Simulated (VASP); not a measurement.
These are PBEsol GGA, VASP's PBE PAW potentials (set 64) (plane waves; VASP 6.6.1) values and carry that method's errors.

The input files of a VASP run:

File KPOINTS:
```
Regular mesh
0
G
  7 7 7
0 0 0
```

**INCAR**
```
! general
SYSTEM  = Fe3Si
PREC    = Accurate
ENCUT   = 300
LREAL   = F
LASPH   = T

! electronic loop
EDIFF   = 1E-6
NELM    = 100
ALGO    = Normal
LMAXMIX = 4

! smearing
ISMEAR  = -1
SIGMA   = 0.05

! functional
GGA     = PS

! spin
ISPIN   = 2

! ions
ISIF    = 2

! output
LWAVE   = F
LCHARG  = F
LORBIT  = 11
```

**POSCAR**
```
Fe3Si
3.9791660
  0.0000000000   0.7071067153   0.7071067153
  0.7071067153   0.0000000000   0.7071067153
  0.7071067153   0.7071067153   0.0000000000
Fe Si
3 1
Cartesian
  1.0606600730   1.0606600730   1.0606600730
  0.3535533577   0.3535533577   0.3535533577
  0.7071067153   0.7071067153   0.7071067153
  0.0000000000   0.0000000000   0.0000000000
```

POTCAR, in this order: Fe Si (PBE.64 set). Program: vasp_std. The INCAR's line for the spin-polarised start is left out here.

What VASP printed:

**OSZICAR**
```
       N       E                     dE             d eps       ncg     rms          rms(c)
DAV:   1     0.129736056144E+03    0.12974E+03   -0.87089E+03  1920   0.938E+02
DAV:   2    -0.306014152212E+02   -0.16034E+03   -0.14940E+03  1920   0.245E+02
DAV:   3    -0.362894330694E+02   -0.56880E+01   -0.55284E+01  2400   0.607E+01
DAV:   4    -0.363793436751E+02   -0.89911E-01   -0.89836E-01  2088   0.680E+00
DAV:   5    -0.363816550018E+02   -0.23113E-02   -0.23108E-02  2464   0.101E+00    0.251E+01
DAV:   6    -0.353352426523E+02    0.10464E+01   -0.29856E+01  2248   0.810E+01    0.123E+01
DAV:   7    -0.344925676604E+02    0.84267E+00   -0.63194E+00  2296   0.466E+01    0.113E+01
DAV:   8    -0.341948432987E+02    0.29772E+00   -0.28548E+00  2272   0.339E+01    0.754E+00
DAV:   9    -0.340590230308E+02    0.13582E+00   -0.27514E-01  2536   0.107E+01    0.247E+00
DAV:  10    -0.340355465170E+02    0.23477E-01   -0.76708E-02  2512   0.422E+00    0.100E+00
DAV:  11    -0.340319867213E+02    0.35598E-02   -0.99874E-03  2808   0.173E+00    0.498E-01
DAV:  12    -0.340319395125E+02    0.47209E-04   -0.14330E-03  2160   0.524E-01    0.228E-01
DAV:  13    -0.340319387527E+02    0.75982E-06   -0.20070E-04  2472   0.220E-01    0.572E-02
DAV:  14    -0.340319426896E+02   -0.39368E-05   -0.35390E-05  2360   0.573E-02    0.323E-02
DAV:  15    -0.340319424507E+02    0.23887E-06   -0.48908E-06  2128   0.351E-02
   1 F= -.34031942E+02 E0= -.34022403E+02  d E =-.190790E-01  mag=     5.0758
```

File OUTCAR:
```
------------------------ aborting loop because EDIFF is reached ----------------------------------------
  FORCE on cell =-STRESS in cart. coord.  units (eV):
  Direction    XX          YY          ZZ          XY          YZ          ZX
  --------------------------------------------------------------------------------------
  Total       -3.1042079     -3.1042079     -3.1042079      0.0000000      0.0000000      0.0000000
  in kB     -111.6349867   -111.6349867   -111.6349867      0.0000000      0.0000000      0.0000000
  external PRESSURE =    -111.6349867 kB  Pullay stress =       0.0000000 kB
  volume of cell :       44.55
      direct lattice vectors                 reciprocal lattice vectors
     0.000000000  2.813695000  2.813695000    -0.177702274  0.177702274  0.177702274
     2.813695000  0.000000000  2.813695000     0.177702274 -0.177702274  0.177702274
     2.813695000  2.813695000  0.000000000     0.177702274  0.177702274 -0.177702274
 POSITION                                       TOTAL-FORCE (eV/Angst)
 -----------------------------------------------------------------------------------
      4.22054      4.22054      4.22054        -0.000000     -0.000000     -0.000000
      1.40685      1.40685      1.40685         0.000000      0.000000      0.000000
      2.81370      2.81370      2.81370         0.000000     -0.000000     -0.000000
      0.00000      0.00000      0.00000         0.000000     -0.000000     -0.000000
 -----------------------------------------------------------------------------------
    total drift:                               -0.000000      0.000000      0.000000
  FREE ENERGIE OF THE ION-ELECTRON SYSTEM (eV)
  ---------------------------------------------------
  free  energy   TOTEN  =       -34.0319424507 eV

  energy  without entropy=      -34.0128634480  energy(sigma->0) =      -34.02240295

 total charge

# of ion       s       p       d       tot
------------------------------------------
    1        0.439   0.573   6.444   7.456
    2        0.439   0.573   6.444   7.456
    3        0.482   0.566   6.238   7.286
    4        0.711   0.885   0.000   1.596
--------------------------------------------------
tot          2.071   2.597  19.126  23.793

 magnetization (x)

# of ion       s       p       d       tot
------------------------------------------
    1       -0.011  -0.027   1.351   1.314
    2       -0.011  -0.027   1.351   1.314
    3       -0.004  -0.022   2.544   2.518
    4        0.001  -0.045   0.000  -0.044
--------------------------------------------------
tot         -0.025  -0.121   5.247   5.102
```
(Selected blocks of OUTCAR.)

At this cut-off the stress carries a Pulay error, which pulls relaxed volumes low. The run has a spin-polarised start.

The structure comes from a computed database's Fe3Si entry; how it stands against other phases isn't given here. The cell was not relaxed at this level.
